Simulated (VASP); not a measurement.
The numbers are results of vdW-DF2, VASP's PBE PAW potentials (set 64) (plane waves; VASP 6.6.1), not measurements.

VASP input:

**KPOINTS**
```
Automatic mesh
0
Gamma
10 10 10
0 0 0
```

INCAR:
```
! general
SYSTEM   = HgSe
PREC     = Accurate
ENCUT    = 520   ! plane-wave cut-off (eV)
LREAL    = F   ! projection in real space or not
LASPH    = T   ! aspherical one-centre terms

! electronic loop
EDIFF    = 1E-7
NELM     = 100   ! most electronic steps
ALGO     = Normal   ! blocked Davidson
LMAXMIX  = 6

! smearing
ISMEAR   = 1   ! Methfessel-Paxton
SIGMA    = 0.1

! functional
GGA      = ML
LUSE_VDW = T
AGGAC    = 0.0
ZAB_VDW  = -1.8867

! ions
ISIF     = 2

! output
LWAVE    = F
LCHARG   = F
```

POSCAR:
```
HgSe
1
    0.0000000000     3.2435582763     3.2435582763
    3.2435582763     0.0000000000     3.2435582763
    3.2435582763     3.2435582763     0.0000000000
Hg Se
1 1
Direct
  0.0000000000   0.0000000000   0.0000000000
  0.2500000000   0.2500000000   0.2500000000
```

POTCAR, in this order: Hg Se (PBE.64 set). Program: vasp_std.

The run wrote:

OUTCAR:
```
 ion  position               nearest neighbor table
   1  0.000  0.000  0.000-   2 2.81   2 2.81   2 2.81   2 2.81
   2  0.250  0.250  0.250-   1 2.81   1 2.81   1 2.81   1 2.81
  LATTYP: Found a face centered cubic cell.
 ALAT       =     6.4871165526
 Subroutine PRICEL returns:
 Original cell was already a primitive cell.
 Subroutine GETGRP returns: Found 24 space group operations
The static configuration has the point symmetry T_d .
The dynamic configuration has the point symmetry T_d .
 Subroutine INISYM returns: Found 24 space group operations
 Subroutine IBZKPT returns following result:
 Found     47 irreducible k-points:

 Following reciprocal coordinates:
            Coordinates               Weight
  0.000000  0.000000  0.000000      1.000000
  0.100000  0.000000  0.000000      8.000000
  0.200000  0.000000  0.000000      8.000000
  0.300000  0.000000  0.000000      8.000000
  0.400000  0.000000  0.000000      8.000000
  0.500000  0.000000  0.000000      4.000000
  0.100000  0.100000  0.000000      6.000000
  0.200000  0.100000  0.000000     24.000000
  0.300000  0.100000  0.000000     24.000000
...
```

OSZICAR:
```
       N       E                     dE             d eps       ncg     rms          rms(c)
DAV:   1     0.115750371475E+03    0.11575E+03   -0.82846E+03  1222   0.120E+03
DAV:   2     0.575595076269E+01   -0.10999E+03   -0.10384E+03  1382   0.272E+02
DAV:   3     0.272521377436E+00   -0.54834E+01   -0.54508E+01  1452   0.613E+01
DAV:   4     0.237359716556E+00   -0.35162E-01   -0.35154E-01  1332   0.510E+00
DAV:   5     0.237150038279E+00   -0.20968E-03   -0.20968E-03  1447   0.379E-01    0.471E+00
DAV:   6     0.632889761147E+00    0.39574E+00   -0.91412E-01  1792   0.134E+01    0.398E+00
DAV:   7     0.633260132874E+00    0.37037E-03   -0.12453E-01  1252   0.286E+00    0.212E+00
DAV:   8     0.633477099655E+00    0.21697E-03   -0.11734E-02  1352   0.143E+00    0.162E-01
DAV:   9     0.633633250256E+00    0.15615E-03   -0.16961E-03  1432   0.566E-01    0.487E-02
DAV:  10     0.633573246457E+00   -0.60004E-04   -0.19273E-04  1267   0.152E-01    0.332E-02
DAV:  11     0.633563727315E+00   -0.95191E-05   -0.16930E-05  1292   0.459E-02    0.914E-03
DAV:  12     0.633562077914E+00   -0.16494E-05   -0.40664E-06  1347   0.208E-02    0.286E-03
DAV:  13     0.633562207401E+00    0.12949E-06   -0.85236E-08   915   0.260E-03    0.792E-04
DAV:  14     0.633562387319E+00    0.17992E-06   -0.30235E-08   726   0.210E-03    0.373E-04
DAV:  15     0.633562381997E+00   -0.53221E-08   -0.47791E-09   661   0.785E-04
   1 F= 0.63356238E+00 E0= 0.63349983E+00  d E =0.187660E-03
```

**OUTCAR**
```
------------------------ aborting loop because EDIFF is reached ----------------------------------------
  FORCE on cell =-STRESS in cart. coord.  units (eV):
  Direction    XX          YY          ZZ          XY          YZ          ZX
  --------------------------------------------------------------------------------------
  Total        0.0007485      0.0007485      0.0007485      0.0000000     -0.0000000     -0.0000000
  in kB        0.0175708      0.0175708      0.0175708      0.0000000     -0.0000000     -0.0000000
  external PRESSURE =       0.0175708 kB  Pullay stress =       0.0000000 kB
  volume of cell :       68.25
      direct lattice vectors                 reciprocal lattice vectors
     0.000000000  3.243558276  3.243558276    -0.154151693  0.154151693  0.154151693
     3.243558276  0.000000000  3.243558276     0.154151693 -0.154151693  0.154151693
     3.243558276  3.243558276  0.000000000     0.154151693  0.154151693 -0.154151693
  FREE ENERGIE OF THE ION-ELECTRON SYSTEM (eV)
  ---------------------------------------------------
  free  energy   TOTEN  =         0.6335623820 eV

  energy  without entropy=        0.6333747216  energy(sigma->0) =        0.63349983
```
(Selected blocks of OUTCAR.)

The compound is HgSe in the zinc blende structure. It was relaxed first, which changed the volume by +21 %.
